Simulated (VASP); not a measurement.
Energy against volume of HgSe (zinc blende). The numbers are results of PBE GGA with D3 dispersion (Becke-Johnson damping), VASP's PBE PAW potentials (set 64) (plane waves; VASP), not measurements. Run with 520 eV cut-off, 10×10×10 Γ-centred mesh, first-order Methfessel-Paxton smearing of 0.10 eV, potentials Hg Se.

```
V (Å³/atom)  E (eV/atom)
-----------  -----------
28.661          -2.34929
29.547          -2.35372
30.434          -2.35009
31.320          -2.33973
```

### Question
Fit these four points and predict the energy of the run at 27.775 Å³/atom.

### Answer
A cubic in V^(−2/3), the third-order Birch-Murnaghan form, passes through the four points with V0 = 29.57 Å³/atom and B0 = 48 GPa, and gives -2.3352 eV/atom there. The run gave -2.3352 eV/atom, +0.1 meV/atom from the fit; all five points give B0 = 48 GPa.

The compound is HgSe in the zinc blende structure. It was relaxed first, which changed the volume by +5 %.
